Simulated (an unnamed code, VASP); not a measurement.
# HfS2 in two plane-wave programs, part 2 of 2

Aim: how closely do two programs agree when they are given the same cell, functional and k mesh? The cell is taken from a series of runs on this material, whose earlier steps may have relaxed, scaled, displaced or heated it; both programs get it as it stands.

VASP 6.6.1 and the unnamed code.

So far: Starting point; the unnamed code: zone-centre phonons, PBE with D3(BJ).

### Step 3. VASP: zone-centre phonons, PBE with D3(BJ)

Level of this step: PBE with D3(BJ); plane waves and PAW (Hf_pv, S) (VASP).

The same cell, functional and mesh now go to VASP, with its own data sets.

Lines of VASP's logs that name or quote its potential files are left out.

Contents of INCAR:

```
SYSTEM = HfS2
PREC = Accurate
ENCUT = 500
EDIFF = 1E-08
NELM = 120
ISMEAR = 0
SIGMA = 0.01
LREAL = .FALSE.
ALGO = Normal
GGA = PE
IVDW = 12
NBANDS = 17
LASPH = .TRUE.
LORBIT = 11
LWAVE = .FALSE.
LCHARG = .FALSE.
ISIF = 2
IBRION = 6
NFREE = 2
POTIM = 0.015
NSW = 1
GGA_COMPAT = .FALSE.
EFERMI = MIDGAP
NELMDL = -8
KPAR = 2
```

Contents of POSCAR:

```
HfS2
1.0
    3.6182687163      0.0000000000      0.0000000000
   -1.8091343582      3.1335126260      0.0000000000
    0.0000000000      0.0000000000     29.6000320000
Hf S
1 2
Direct
    0.0000000000      0.0000000000      0.3192564116
    0.3333333333      0.6666666667      0.3684270214
    0.6666666667      0.3333333333      0.2700858018
```

Contents of KPOINTS:

```
Automatic mesh
0
Gamma
9 9 1
0 0 0
```

PAW data sets: Hf_pv and S (PBE family, release 64).

Command:

```
mpirun -np 2 vasp_std
```

Numbers of over 12 decimals in the logs are rounded to 6 here.

The program printed:

```text
[banner, memory and clock lines left out]
running    2 mpi-ranks, on    1 nodes
 distrk:  each k-point on    1 cores,    2 groups
 distr:  one band on    1 cores,    1 groups

 POSCAR found type information on POSCAR HfS
 POSCAR found :  2 types and       3 ions
 LDA part: xc-table for (Slater+PW92), standard interpolation
 POSCAR, INCAR and KPOINTS ok, starting setup
 FFT: planning ... GRIDC
 FFT: planning ... GRID_SOFT
 FFT: planning ... GRID
 WAVECAR not read
 entering main loop
       N       E                     dE             d eps       ncg     rms          rms(c)
DAV:   1     0.114214684287E+03    0.11421E+03   -0.90965E+03   504   0.890E+02
DAV:   2    -0.879778469458E+01   -0.12301E+03   -0.11894E+03   557   0.163E+02
DAV:   3    -0.245062812415E+02   -0.15708E+02   -0.15661E+02   558   0.595E+01
DAV:   4    -0.247583058499E+02   -0.25202E+00   -0.25136E+00   600   0.943E+00
DAV:   5    -0.247652106640E+02   -0.69048E-02   -0.69011E-02   576   0.147E+00
DAV:   6    -0.247655399098E+02   -0.32925E-03   -0.32920E-03   616   0.318E-01
DAV:   7    -0.247655546498E+02   -0.14740E-04   -0.14739E-04   600   0.649E-02
DAV:   8    -0.247655553968E+02   -0.74704E-06   -0.74701E-06   616   0.142E-02    0.494E+01
DAV:   9    -0.230309766829E+02    0.17346E+01   -0.50089E+00   465   0.106E+01    0.369E+01
DAV:  10    -0.230677521606E+02   -0.36775E-01   -0.25155E+00   539   0.899E+00    0.891E+00
DAV:  11    -0.229211375080E+02    0.14661E+00   -0.62129E-01   485   0.443E+00    0.264E+00
DAV:  12    -0.229194983338E+02    0.16392E-02   -0.51777E-02   579   0.134E+00    0.656E-01
DAV:  13    -0.229191828608E+02    0.31547E-03   -0.47986E-03   549   0.366E-01    0.337E-01
DAV:  14    -0.229188647645E+02    0.31810E-03   -0.53004E-04   606   0.127E-01    0.166E-01
[...]
DAV:  23    -0.229193998505E+02   -0.56182E-05   -0.12996E-07   524   0.118E-03    0.409E-04
DAV:  24    -0.229194048373E+02   -0.49868E-05   -0.14455E-07   520   0.894E-04    0.118E-03
DAV:  25    -0.229194068136E+02   -0.19763E-05   -0.44240E-08   532   0.441E-04    0.922E-04
DAV:  26    -0.229194075078E+02   -0.69417E-06   -0.53128E-09   495   0.223E-04    0.106E-04
DAV:  27    -0.229194076860E+02   -0.17816E-06   -0.56686E-10   461   0.103E-04    0.973E-05
DAV:  28    -0.229194077432E+02   -0.57259E-07    0.66671E-11   382   0.491E-05    0.882E-05
DAV:  29    -0.229194077567E+02   -0.13474E-07    0.23232E-10   409   0.267E-05    0.329E-05
DAV:  30    -0.229194077595E+02   -0.28094E-08    0.25933E-10   369   0.137E-05
   1 F= -.23604685E+02 E0= -.23604685E+02  d E =0.000000E+00
[...]
2 F= -.23604281E+02 E0= -.23604281E+02  d E =0.000000E+00
[...]
5 F= -.23602688E+02 E0= -.23602688E+02  d E =0.000000E+00
[...]
6 F= -.23604162E+02 E0= -.23604162E+02  d E =0.000000E+00
[...]
7 F= -.23604162E+02 E0= -.23604162E+02  d E =0.000000E+00
[...]
8 F= -.23602492E+02 E0= -.23602492E+02  d E =0.000000E+00
 Finite differences progress:
  Degree of freedom:   4/  4
  Displacement:        1/  2
  Total:               7/  8
 bond charge predicted
       N       E                     dE             d eps       ncg     rms          rms(c)
DAV:   1    -0.229156189478E+02    0.26904E-02   -0.10059E+00   411   0.445E+00    0.102E+00
DAV:   2    -0.229182332149E+02   -0.26143E-02   -0.38858E-02   545   0.115E+00    0.543E-01
DAV:   3    -0.229181687761E+02    0.64439E-04   -0.12956E-03   607   0.212E-01    0.286E-01
DAV:   4    -0.229181389637E+02    0.29812E-04   -0.22943E-04   582   0.820E-02    0.120E-01
DAV:   5    -0.229181413363E+02   -0.23726E-05   -0.70871E-05   598   0.492E-02    0.355E-02
DAV:   6    -0.229181416934E+02   -0.35717E-06   -0.64534E-06   583   0.137E-02    0.223E-02
DAV:   7    -0.229181447173E+02   -0.30238E-05   -0.39565E-06   542   0.981E-03    0.455E-03
DAV:   8    -0.229181459960E+02   -0.12787E-05   -0.45035E-07   599   0.363E-03    0.370E-03
DAV:   9    -0.229181468886E+02   -0.89262E-06   -0.18999E-08   516   0.827E-04    0.234E-03
DAV:  10    -0.229181492229E+02   -0.23343E-05   -0.16440E-07   518   0.159E-03    0.183E-03
DAV:  11    -0.229181497654E+02   -0.54245E-06   -0.15282E-08   495   0.652E-04    0.620E-04
DAV:  12    -0.229181499252E+02   -0.15982E-06   -0.32655E-09   493   0.313E-04    0.308E-04
DAV:  13    -0.229181508656E+02   -0.94043E-06   -0.32595E-08   455   0.474E-04    0.473E-04
DAV:  14    -0.229181511472E+02   -0.28161E-06   -0.12455E-08   462   0.287E-04    0.234E-04
DAV:  15    -0.229181512326E+02   -0.85354E-07   -0.21315E-09   463   0.154E-04    0.190E-04
DAV:  16    -0.229181512591E+02   -0.26574E-07   -0.12115E-10   464   0.713E-05    0.833E-05
DAV:  17    -0.229181512917E+02   -0.32578E-07   -0.22997E-10   399   0.610E-05    0.839E-05
DAV:  18    -0.229181513094E+02   -0.17721E-07   -0.11271E-10   427   0.454E-05    0.456E-05
DAV:  19    -0.229181513146E+02   -0.51614E-08    0.25476E-10   460   0.213E-05
   9 F= -.23604518E+02 E0= -.23604518E+02  d E =0.000000E+00
 Finite differences progress:
  Degree of freedom:   4/  4
  Displacement:        2/  2
  Total:               8/  8
```

Parts of OUTCAR (step 3):

```text
ion  position               nearest neighbor table
   1  0.000  0.000  0.319-   2 2.55   3 2.55   2 2.55   3 2.55   3 2.55   2 2.55
   2  0.333  0.667  0.368-   1 2.55   1 2.55   1 2.55
   3  0.667  0.333  0.270-   1 2.55   1 2.55   1 2.55

  LATTYP: Found a hexagonal cell.
 ALAT       =     3.6182687163
 C/A-ratio  =     8.1807168900

 Subroutine GETGRP returns: Found 12 space group operations
 (whereof  6 operations were pure point group operations)

The static configuration has the point symmetry C_3v.
 The point group associated with its full space group is D_3d.

 Found     12 irreducible k-points:

   k-points           NKPTS =     12   k-points in BZ     NKDIM =     12   number of bands    NBANDS=     17

   dimension x,y,z NGX =    28 NGY =   28 NGZ =  216
   dimension x,y,z NGXF=    56 NGYF=   56 NGZF=  432

   ENCUT  =  500.0 eV  36.75 Ry    6.06 a.u.   6.60  6.60 53.97*2*pi/ulx,y,z

   NELECT =      22.0000    total number of electrons

 k-points in reciprocal lattice and weights: Automatic mesh
   0.00000000  0.00000000  0.00000000       0.012
   0.11111111 -0.00000000  0.00000000       0.074
   0.22222222  0.00000000  0.00000000       0.074
   0.33333333  0.00000000  0.00000000       0.074
   0.44444444  0.00000000  0.00000000       0.074
   0.11111111  0.11111111  0.00000000       0.074
   0.22222222  0.11111111  0.00000000       0.148
   0.33333333  0.11111111  0.00000000       0.148
   0.44444444  0.11111111  0.00000000       0.074
   0.22222222  0.22222222  0.00000000       0.074
   0.33333333  0.22222222  0.00000000       0.148
   0.33333333  0.33333333  0.00000000       0.025

 Edisp (eV)   -0.68418

 average (electrostatic) potential at core
       1 -46.8751       2 -94.8309       3 -94.7911

 E-fermi :  -3.8159

 k-point     1 :       0.0000    0.0000    0.0000
  band No.  band energies     occupation
    ...
      7      -7.0659      2.00000
      8      -7.0659      2.00000
      9      -5.3656      2.00000
     10      -4.4497      2.00000
     11      -4.4497      2.00000
     12      -2.3716      0.00000
     13      -2.3716      0.00000
     14      -1.6497      0.00000
     15       0.8977      0.00000
     16       1.3063      0.00000
    ...

 k-point     2 :       0.1111   -0.0000    0.0000
  band No.  band energies     occupation
    ...
      7      -7.3567      2.00000
      8      -6.9935      2.00000
      9      -5.2825      2.00000
     10      -5.0924      2.00000
     11      -4.7740      2.00000
     12      -2.3782      0.00000
     13      -1.9552      0.00000
     14      -1.3787      0.00000
     15       0.6752      0.00000
     16       1.2390      0.00000
    ...

 k-point     3 :       0.2222    0.0000    0.0000
  band No.  band energies     occupation
    ...
      7      -7.7075      2.00000
      8      -6.8497      2.00000
      9      -6.6104      2.00000
     10      -5.2565      2.00000
     11      -4.9475      2.00000
     12      -2.6934      0.00000
     13      -1.2425      0.00000
     14      -0.8739      0.00000
     15       0.5138      0.00000
     16       1.2613      0.00000
    ...

 Edisp (eV)   -0.68637

  Total      -0.11491    -0.11491     0.04505     0.00000     0.00000     0.00000
  in kB      -0.54857    -0.54857     0.21508     0.00000     0.00000     0.00000
  external pressure =       -0.29 kB  Pullay stress =        0.00 kB

  energy-cutoff  :      500.00
  volume of cell :      335.60
      direct lattice vectors                 reciprocal lattice vectors
     3.618268716  0.000000000  0.000000000     0.276375272  0.159565338  0.000000000
    -1.809134358  3.133512626  0.000000000     0.000000000  0.319130675  0.000000000
     0.000000000  0.000000000 29.600032000     0.000000000  0.000000000  0.033783747

 POSITION                                       TOTAL-FORCE (eV/Angst)
 -----------------------------------------------------------------------------------
      0.00000      0.00000      9.45000         0.000000     -0.000000     -0.133447
     -0.00000      2.08901     10.89045        -0.000000     -0.000000      0.090803
      1.80913      1.04450      7.99455        -0.000000      0.000000      0.042644
 -----------------------------------------------------------------------------------
    total drift:                                0.000000      0.000000     -0.000102

  FREE ENERGIE OF THE ION-ELECTRON SYSTEM (eV)
  ---------------------------------------------------
  free  energy   TOTEN  =       -23.6045179351 eV

  energy  without entropy=      -23.6045179351  energy(sigma->0) =      -23.60451794

 Eigenvectors and eigenvalues of the dynamical matrix
 ----------------------------------------------------

   1 f  =    9.610104 THz    60.382065 2PiTHz  320.558566 cm-1    39.744179 meV
             X         Y         Z           dx          dy          dz
      0.000000  0.000000  9.450000     0.000000    0.000000   -0.000000
     -0.000000  2.089008 10.905452     0.000000    0.000000   -0.707107
      1.809134  1.044504  7.994548    -0.000000   -0.000000    0.707107

   2 f  =    9.583802 THz    60.216802 2PiTHz  319.681216 cm-1    39.635401 meV
             X         Y         Z           dx          dy          dz
      0.000000  0.000000  9.450000     0.000000    0.000000    0.514221
     -0.000000  2.089008 10.905452     0.000000    0.000000   -0.606456
      1.809134  1.044504  7.994548    -0.000000   -0.000000   -0.606456

   3 f  =    7.556501 THz    47.478894 2PiTHz  252.057732 cm-1    31.251162 meV
             X         Y         Z           dx          dy          dz
      0.000000  0.000000  9.450000    -0.000000   -0.000000    0.000000
     -0.000000  2.089008 10.905452    -0.625665    0.329458   -0.000000
      1.809134  1.044504  7.994548     0.625665   -0.329458   -0.000000

   4 f  =    7.556501 THz    47.478894 2PiTHz  252.057732 cm-1    31.251162 meV
             X         Y         Z           dx          dy          dz
      0.000000  0.000000  9.450000    -0.000000    0.000000    0.000000
     -0.000000  2.089008 10.905452    -0.329458   -0.625665   -0.000000
      1.809134  1.044504  7.994548     0.329458    0.625665    0.000000

   5 f  =    4.318192 THz    27.131999 2PiTHz  144.039373 cm-1    17.858598 meV
             X         Y         Z           dx          dy          dz
      0.000000  0.000000  9.450000     0.454801   -0.239502    0.000000
     -0.000000  2.089008 10.905452    -0.536678    0.282620    0.000000
      1.809134  1.044504  7.994548    -0.536678    0.282620    0.000000

   6 f  =    4.318192 THz    27.131999 2PiTHz  144.039373 cm-1    17.858598 meV
             X         Y         Z           dx          dy          dz
      0.000000  0.000000  9.450000     0.239502    0.454801   -0.000000
     -0.000000  2.089008 10.905452    -0.282620   -0.536678   -0.000000
      1.809134  1.044504  7.994548    -0.282620   -0.536678   -0.000000

   7 f/i=    0.000604 THz     0.003793 2PiTHz    0.020138 cm-1     0.002497 meV
             X         Y         Z           dx          dy          dz
      0.000000  0.000000  9.450000    -0.801534   -0.305512   -0.000000
     -0.000000  2.089008 10.905452    -0.339625   -0.129451   -0.000000
      1.809134  1.044504  7.994548    -0.339625   -0.129451   -0.000000

   8 f/i=    0.000604 THz     0.003793 2PiTHz    0.020138 cm-1     0.002497 meV
             X         Y         Z           dx          dy          dz
      0.000000  0.000000  9.450000    -0.305512    0.801534    0.000000
     -0.000000  2.089008 10.905452    -0.129451    0.339625    0.000000
      1.809134  1.044504  7.994548    -0.129451    0.339625    0.000000

   9 f/i=    0.001021 THz     0.006418 2PiTHz    0.034071 cm-1     0.004224 meV
             X         Y         Z           dx          dy          dz
      0.000000  0.000000  9.450000    -0.000000    0.000000   -0.857658
     -0.000000  2.089008 10.905452    -0.000000    0.000000   -0.363609
      1.809134  1.044504  7.994548    -0.000000    0.000000   -0.363609

 ELASTIC MODULI CONTR FROM IONIC RELAXATION (kBar)
 Direction    XX          YY          ZZ          XY          YZ          ZX
 --------------------------------------------------------------------------------
 XX         -91.0396    -60.4396   -136.8399      0.0000     48.0898     -0.0000
 YY         -60.4396    -91.0396   -136.8399      0.0000    -48.0898      0.0000
 ZZ        -136.8399   -136.8399   -247.2308      0.0000      0.0000     -0.0000
 XY           0.0000      0.0000      0.0000    -15.3000      0.0000     48.0898
 YZ          48.0898    -48.0898      0.0000      0.0000   -151.1528      0.0000
 ZX          -0.0000      0.0000     -0.0000     48.0898      0.0000   -151.1526
 --------------------------------------------------------------------------------

 total charge
# of ion       s       p       d       tot
------------------------------------------
    1        0.312   6.531   1.436   8.280
    2        1.341   2.433   0.000   3.774
    3        1.341   2.433   0.000   3.774
--------------------------------------------------
tot          2.994  11.397   1.436  15.827

[... 3 further parts left out ...]
```

The last energy, forces, stress and levels in OUTCAR belong to the last displaced cell, not to the cell of POSCAR. Harder data sets than Hf_pv exist (the GW ones), and pressures, volumes and forces can shift noticeably with them.

Levels, forces or a CONTCAR printed for this step are those of its last displaced cell, not of the structure at rest.

### Step 4. Comparison

Known differences besides the potentials themselves: fixed occupations in the unnamed code, narrow Gaussian smearing in VASP; the unnamed code cuts the interaction across the vacuum, VASP repeats the sheet without a dipole correction; the data sets hold 38 valence electrons in the unnamed code (on its PAW soft_1 files) and 22 in VASP; the cutoff is 420 eV in the unnamed code and 500 eV in VASP; the unnamed code takes the dispersion share of the force constants at frozen C6 weights, VASP differentiates the full forces; VASP uses finite displacements, the unnamed code perturbation theory. Total energies have different zeros and are not compared.

The two programs side by side:

```csv
quantity,unnamed code,VASP,difference
optical mode 1 to 2 (cm⁻¹),146.3,144.0,+1.59 %
optical mode 3 to 4 (cm⁻¹),252.9,252.1,+0.35 %
optical mode 5 (cm⁻¹),320.2,319.7,+0.18 %
optical mode 6 (cm⁻¹),320.6,320.6,+0.01 %
```

Modes are paired by rising frequency, not by their patterns, so a pair may set unlike modes beside each other; they are those without the splitting of longitudinal modes. Where the cell holds vacuum, a pressure given here is an average over it and none of the material.

### Step 5. Summary of results

- r.m.s. difference of the optical zone-centre modes, each program's sorted by frequency (zone-centre phonons, PBE with D3(BJ)): 1.4 cm⁻¹
- difference in optical mode 1 to 2 (zone-centre phonons, PBE with D3(BJ)): +1.6 %

What this shows: The r.m.s. difference of the optical zone-centre modes, each program's sorted by frequency is 1.4 cm⁻¹ (zone-centre phonons, PBE with D3(BJ)). The data sets hold unlike numbers of valence electrons (38 in the unnamed code and 22 in VASP), so part of the differences may come from the potentials. Among the rows given in per cent, the largest difference of the zone-centre phonons, PBE with D3(BJ) pair is in optical mode 1 to 2, +1.6 %. Such differences can come from data sets, numerical settings and the points named under the comparisons, not from the functional's error against experiment.

[Lines on the potential files, build, host, timing and source positions are cut from VASP's logs without a mark.]

[Logs are printed without paths, hosts, clocks, repeated set-up lines and the standing remarks that a program may print on its own settings, such as how far it seeks lower states.]

[Hosts, paths, dates, database ids (printed as entryN), source tags and the programs' standing remarks are cut or masked in the printed files.]

[VASP runs that did not converge can be left out without a line of their own.]
